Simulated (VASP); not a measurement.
The cell holds one HgSe (zinc blende) (110) slab, with vacuum along c, ions free to move until forces fall under 0.03 eV/Å, no reconstruction beyond this cell, dipole correction on. Ionisation potential and electron affinity count from the cell's own band edges, surface states included.

Consider the following.

```
HgSe
1.0
    6.27045     0.00000     0.00000
    0.00000     4.43388     0.00000
    0.00000     0.00000    28.77148
Hg Se
6 6
Cartesian
  5.97916   0.00000  19.31016
  3.15866   2.21694  18.02712
  0.00636   0.00000  15.23071
  3.14158   2.21694  13.54077
  0.02344   0.00000  10.74436
  2.84393   2.21694   9.46132
  1.67720   0.00000  17.55333
  4.77664   2.21694  20.12846
  1.64571   0.00000  13.13990
  4.78094   2.21694  15.63158
  1.64141   0.00000   8.64302
  4.81243   2.21694  11.21815
```

Level of theory: PBE GGA, VASP's PBE PAW potentials (set 64) (plane waves; VASP). Numerical set-up: 400 eV cut-off, 3×5×1 Γ-centred mesh, Gaussian smearing of 0.050 eV, potentials Hg Se.

Slab and bulk use different k-meshes, so the surface energy is good to a few per cent at best. Unless said otherwise, spin-orbit coupling is left out, though it shifts the bands of the heavy elements here.

Problem. Predict its surface energy, ionisation potential, electron affinity, band gap (on the k-mesh).

Solution. 
```json
{
 "surface_energy": "8 meV/Å²",
 "ionisation_potential": "5.31 eV",
 "electron_affinity": "5.07 eV",
 "band gap (on the k-mesh)": "0.24 eV"
}
```

The cell is a thin slab with vacuum, built from HgSe (zinc blende): (110) face.
